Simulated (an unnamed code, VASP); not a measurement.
## CF (F-CC-F chair 5 layers, AA) in two plane-wave programs

Wanted: the spread between two codes on one cell, functional and k mesh. Of the first pair: The structure shown is the start of the unnamed-code relaxation below; VASP solves that cell, so the two are compared at the walk's first step.

Main program and level: unnamed code; plane waves, with VASP 6.6.1 beside it; PBE with D3(BJ).

## (1) The structure

The cell holds 20 atoms: 10 F and 10 C. Cell: a = 2.508 Å, b = 2.508 Å, c = 84.233 Å, α = 90.0°, β = 90.0°, γ = 120.0°. Vacuum lies along c.

## (2) the unnamed code: relaxation, PBE with D3(BJ)

The unnamed code runs on its default PAW (the set named soft_2) files.

The two programs are compared at the cell with which this relaxation starts, whose forces are those of its first step.

input.yaml reads:

```yaml
crystal:
  lattice:
    - [2.508, 0.0, 0.0]
    - [-1.254, 2.1719917127, 0.0]
    - [0.0, 0.0, 84.2333333313]
  atoms:
    - { symbol: F, position: [0.6666666667, 0.3333333333, 0.3419074001] }
    - { symbol: C, position: [0.6666666667, 0.3333333333, 0.3576968738] }
    - { symbol: C, position: [0.3333333333, 0.6666666667, 0.3637119114] }
    - { symbol: F, position: [0.3333333333, 0.6666666667, 0.379501385] }
    - { symbol: F, position: [0.6666666667, 0.3333333333, 0.4115552038] }
    - { symbol: C, position: [0.6666666667, 0.3333333333, 0.4273446775] }
    - { symbol: C, position: [0.3333333333, 0.6666666667, 0.4333597151] }
    - { symbol: F, position: [0.3333333333, 0.6666666667, 0.4491491887] }
    - { symbol: F, position: [0.6666666667, 0.3333333333, 0.4812030075] }
    - { symbol: C, position: [0.6666666667, 0.3333333333, 0.4969924812] }
    - { symbol: C, position: [0.3333333333, 0.6666666667, 0.5030075188] }
    - { symbol: F, position: [0.3333333333, 0.6666666667, 0.5187969925] }
    - { symbol: F, position: [0.6666666667, 0.3333333333, 0.5508508113] }
    - { symbol: C, position: [0.6666666667, 0.3333333333, 0.5666402849] }
    - { symbol: C, position: [0.3333333333, 0.6666666667, 0.5726553225] }
    - { symbol: F, position: [0.3333333333, 0.6666666667, 0.5884447962] }
    - { symbol: F, position: [0.6666666667, 0.3333333333, 0.620498615] }
    - { symbol: C, position: [0.6666666667, 0.3333333333, 0.6362880886] }
    - { symbol: C, position: [0.3333333333, 0.6666666667, 0.6423031262] }
    - { symbol: F, position: [0.3333333333, 0.6666666667, 0.6580925999] }
  periodic: [true, true, false]
kpoints:
  mp_grid: { grid: [18, 18, 1] }
hamiltonian:
  xc: pbe
  dispersion: d3bj
scf:
  occupations: { method: fermi_dirac, width: 0.05 }
  convergence: { dr2_threshold: 1.0e-09 }
relax:
  f_tol: 0.004
  max_steps: 90
  cell: {}
output:
  write_potential: true
  write_density: true
  volumetric_format: npy
```

Run with:

```console
dft run input.yaml --threads 4 --pin off --max-ram 8192MiB --backend cpu --events-out ev --progress --plain --runs-dir out
```

Numbers of over 12 decimals in the logs are rounded to 6 here.

What it wrote:

```text
Warning: relax.cell: scf.convergence.dr2_threshold = 1e-9 eV is looser than the 1.49031173215e-10 eV advised for a relaxation that steers and ends on the stress (1e-10 eV for each atom of the cell: 20, times the square of relax.cell.stress_2d_tol = 0.05 N/m over 36.6 Å (the atoms' height at the walk's start and 5 Å past either face), 1.365e-2 GPa, over a crystal's default 0.05). What an SCF threshold leaves in a stress goes as its square root, and in the free energy as the threshold itself, and one threshold admits the most on a small cell: [figures from the program's tests cut] Set scf.convergence.dr2_threshold to 1.49031173215e-10 eV or tighter. [rest of the remark cut]
Engine: dft, aarch64-unknown-linux-gnu
Pseudopotentials: kind: paw
Pseudopotential: F, paw, valence charge 7, recommended cutoff 420 eV (normal), F.paw
Pseudopotential: C, paw, valence charge 4, recommended cutoff 420 eV (normal), C.paw
Functional definition: PBE
  parameter kappa = 0.804
  parameter beta = 0.066725
  exchange = pbe_x(kappa = kappa, mu = beta*pi^2/3)
  correlation = pbe_c(beta = beta)
Crystal: 20 atoms, lattice volume = 458.849 Å³
Basis set: ecut = 420 eV, 8975 PW (Γ), exchange–correlation on 36×36×1152 points (8 copies of the dense FFT grid, shifted against one another)
Bands: 75, of which v1, the nominal top of the filled ones, is band 55 counted from 1 (54 counted from 0)
Symmetry: 12 space group operations
Space group: P-3m1 (ITA 164), of the structure as read, at distance tolerance 7.7e-5 Å
k-points: 37 of 324
Non-local potential: F, projectors of the file, l = 0: 2, l = 1: 2, l = 2: 1
Non-local potential: C, projectors of the file, l = 0: 2, l = 1: 2, l = 2: 1
PAW form: soft (Blöchl's): semilocal exchange-correlation on the pseudo side does not see the compensation charge
PAW one-centre angular grid: F, 110 points (default); XC on 64 Gauss nodes
PAW one-centre angular grid: C, 110 points (default); XC on 64 Gauss nodes
Initial density: superposition of atomic densities (neutral atoms: chi_scale 0, normalization atom), corrected by the library's trained network
Initial wavefunctions: pseudopotential atomic-orbital guess
Functional: x = pbe(κ = 0.804, μ = 0.219515), c = pbe(β = 0.066725)
SCF iter   1: F=—  HF=-10582.284944 eV  |F-HF|=—  |Δ(HF+E_count)|=         —  Δρ=5.65e-3  dr2=5.41e-2  ethr=1.77e-3  ⟨swp⟩=10.9  Hψ=18658  notcnv=0  defer=176
preconditioner: auto → Resta (q_TF=auto, 2.150 Å⁻¹)  ε∞=1.9  [insulator: Δε(μ)=3.082 eV  Ē_g=19.504 eV  σ=0.050 eV  W_gap=1.00  n_scr=56 (ndim 8)  ℏωp=18.2 eV  f_vac=0.656  D(μ)=0.00/eV (n_scr^D=0)  ε∞_Penn≈1.9  vacuum switching on, ρ_ref=2.8e-2 e/Å³]
SCF iter   2: F=—  HF=-10582.280894 eV  |F-HF|=—  |Δ(HF+E_count)|=   4.05e-3  Δρ=2.63e-3  dr2=1.22e-2  ethr=4.92e-5  ⟨swp⟩=3.5  Hψ=6989  notcnv=0  defer=521
SCF iter   3: F=—  HF=-10582.282095 eV  |F-HF|=—  |Δ(HF+E_count)|=   1.20e-3  Δρ=9.51e-4  dr2=2.81e-3  ethr=1.11e-5  ⟨swp⟩=2.9  Hψ=5189  notcnv=0  defer=521
SCF iter   4: F=—  HF=-10582.282143 eV  |F-HF|=—  |Δ(HF+E_count)|=   4.81e-5  Δρ=1.38e-4  dr2=4.77e-5  ethr=2.56e-6  ⟨swp⟩=3.0  Hψ=5119  notcnv=0  defer=521
SCF iter   5: F=—  HF=-10582.282483 eV  |F-HF|=—  |Δ(HF+E_count)|=   3.40e-4  Δρ=7.65e-5  dr2=2.50e-5  ethr=4.34e-8  ⟨swp⟩=3.5  Hψ=6055  notcnv=0  defer=521
SCF iter   6: F=—  HF=-10582.282475 eV  |F-HF|=—  |Δ(HF+E_count)|=   8.25e-6  Δρ=2.20e-5  dr2=1.41e-6  ethr=2.27e-8  ⟨swp⟩=2.6  Hψ=4218  notcnv=0  defer=521
SCF iter   7: F=—  HF=-10582.282611 eV  |F-HF|=—  |Δ(HF+E_count)|=   1.36e-4  Δρ=8.42e-6  dr2=1.51e-7  ethr=1.28e-9  ⟨swp⟩=3.2  Hψ=5029  notcnv=0  defer=521
SCF iter   8: F=—  HF=-10582.282611 eV  |F-HF|=—  |Δ(HF+E_count)|=   3.22e-7  Δρ=1.79e-6  dr2=1.02e-8  ethr=1.37e-10  ⟨swp⟩=3.0  Hψ=5364  notcnv=0  defer=521
SCF iter   9: F=—  HF=-10582.282611 eV  |F-HF|=—  |Δ(HF+E_count)|=   2.95e-9  Δρ=6.99e-7  dr2=1.07e-9  ethr=9.30e-12  ⟨swp⟩=3.0  Hψ=5170  notcnv=0  defer=521
SCF iter  10: F=-10582.282611 eV  HF=-10582.282611 eV  |F-HF|=7.21e-9  |Δ(HF+E_count)|=   2.21e-9  Δρ=2.12e-7  dr2=1.91e-10  ethr=1.00e-12  ⟨swp⟩=10.2  Hψ=19187  notcnv=0
SCF 1 converged in 10 iterations: F = -10582.282611 eV  dr2 = 1.91e-10
  greatest PAW one-centre occupation: 0.935 electrons in one spin orbital (limit 2), on the F atom at site 15 (counted from 0), in its partial waves of l = 0
[...]
SCF converged after 3 iterations
Free energy (F): -10583.250609 eV
Harris-Foulkes:  -10583.250609 eV  (|F-HF|=2.34e-9)
Internal energy: -10583.250609 eV  (E = F + TS)
E sigma→0 (E₀):  -10583.250609 eV
Fermi energy:    -6.127485 eV
--- Per-component energies (eV) ---
  E_band       = -1911.844271
  E_kinetic    = 2958.167777
  E_local      = -2115413.370857  (includes V_loc(G=0)·N_el)
  E_nonlocal   = 997.641969
  E_hartree    = 1055938.487666
  E_xc         = -1270.621101
  E_vxc        = -1608.679185  (∫ρ·V_xc dr)
  E_paw        = -2993.711153  (= ΣΔE_a)
  E_vpaw       = -722.600251  (= ΣTr[D̂ρ^β])
  E_aug_tail   = 0.020865  (compensation charges beyond the density's cutoff)
  E_ewald      = 1049201.833151
  E_disp       = -1.698927  (pairwise vdW)
  E_smearing   = -0.000000  (= −TS)
  E_closure    = 0.000000  (closes the sum)
  Σ components = -10583.250609   (vs F -10583.250609, Δ=0.00e0)
--- Forces (eV/Å), atoms counted from 1 ---
  atom   1  F      0.00000000    -0.00000000    -0.00010737
  atom   2  C      0.00000000     0.00000000    -0.00004513
  atom   3  C      0.00000000    -0.00000000    -0.00001071
  atom   4  F      0.00000000     0.00000000     0.00002914
  atom   5  F      0.00000000    -0.00000000    -0.00001786
  atom   6  C      0.00000000     0.00000000     0.00005303
  atom   7  C      0.00000000    -0.00000000     0.00002763
  atom   8  F      0.00000000     0.00000000     0.00004357
  atom   9  F     -0.00000000    -0.00000000     0.00004268
  atom  10  C     -0.00000000     0.00000000     0.00002464
  atom  11  C     -0.00000000    -0.00000000    -0.00002464
  atom  12  F      0.00000000     0.00000000    -0.00004268
  atom  13  F      0.00000000    -0.00000000    -0.00004357
  atom  14  C      0.00000000     0.00000000    -0.00002763
  atom  15  C     -0.00000000    -0.00000000    -0.00005303
  atom  16  F      0.00000000     0.00000000     0.00001786
  atom  17  F      0.00000000    -0.00000000    -0.00002914
  atom  18  C     -0.00000000     0.00000000     0.00001071
  atom  19  C      0.00000000    -0.00000000     0.00004513
  atom  20  F      0.00000000     0.00000000     0.00010737
  max |Σ_I F_I| component: 1.16e-16 eV/Å
--- 2D stress c σ (N/m, compression-positive) ---
        0.006103      -0.000000       0.000000
       -0.000000       0.006103      -0.000000
        0.000000      -0.000000       0.000000
  P = ½ c Tr σ = 0.0061 N/m
--- Band table (eV; the first three rows and the last of 37) ---
  k-point 0: bands = [... 51 lower, -7.6939, -7.6939, -7.6924, -7.6924, -4.6840, -4.5935, -4.4614, -4.3188, ... 16 higher]
  k-point 1: bands = [... 51 lower, -7.7783, -7.7743, -7.7708, -7.7690, -4.5057, -4.4149, -4.2823, -4.1384, ... 16 higher]
  k-point 2: bands = [... 51 lower, -7.9786, -7.9735, -7.9690, -7.9663, -4.0860, -3.9981, -3.8691, -3.7281, ... 16 higher]
  k-point 36: bands = [... 51 lower, -10.7362, -10.7003, -10.6659, -10.6415, 1.2072, 1.2072, 1.2286, 1.2286, ... 16 higher]
  ° read free of the cell's end (the report's vacuum.weakly_bound_levels)
--- Relaxed structure (13 steps of the walk, 13 accepted, 3 SCFs on fresh bases) ---
  F+E_penalty+E_count = -10583.25060947 eV   max|allowed force component| = 1.074e-4 eV/Å   (the final SCF, on the basis selected at the relaxed cell)
  cell:  # Å, volume = 492.2085 Å³
    - [2.597570, 0, 0]
    - [-1.298785, 2.249562, 0]
    - [0, 0, 84.2333333313]
  atoms:
    - { symbol: F, position: [0.666667, 0.333333, 0.339975] }
    - { symbol: C, position: [0.666667, 0.333333, 0.356257] }
    - { symbol: C, position: [0.333333, 0.666667, 0.362100] }
    - { symbol: F, position: [0.333333, 0.666667, 0.378377] }
    - { symbol: F, position: [0.666667, 0.333333, 0.410415] }
    - { symbol: C, position: [0.666667, 0.333333, 0.426692] }
    - { symbol: C, position: [0.333333, 0.666667, 0.432534] }
    - { symbol: F, position: [0.333333, 0.666667, 0.448811] }
    - { symbol: F, position: [0.666667, 0.333333, 0.480802] }
    - { symbol: C, position: [0.666667, 0.333333, 0.497079] }
    - { symbol: C, position: [0.333333, 0.666667, 0.502921] }
    - { symbol: F, position: [0.333333, 0.666667, 0.519198] }
    - { symbol: F, position: [0.666667, 0.333333, 0.551189] }
    - { symbol: C, position: [0.666667, 0.333333, 0.567466] }
    - { symbol: C, position: [0.333333, 0.666667, 0.573308] }
    - { symbol: F, position: [0.333333, 0.666667, 0.589585] }
    - { symbol: F, position: [0.666667, 0.333333, 0.621623] }
    - { symbol: C, position: [0.666667, 0.333333, 0.637900] }
    - { symbol: C, position: [0.333333, 0.666667, 0.643743] }
    - { symbol: F, position: [0.333333, 0.666667, 0.660025] }
```

Run time: 7.6 min. Hardware: 4 threads of Arm Neoverse V1, shared host; peak memory 1.8 GiB.

(Part 1 of 3 ends here.)

[Lines on the potential files, build, host, timing and source positions are cut from VASP's logs without a mark.]

[Logs are printed without paths, hosts, clocks, repeated set-up lines and the standing remarks that a program may print on its own settings, such as how far it seeks lower states.]

[Hosts, paths, dates, database ids (printed as entryN), source tags and the programs' standing remarks are cut or masked in the printed files.]

[VASP runs that did not converge can be left out without a line of their own.]
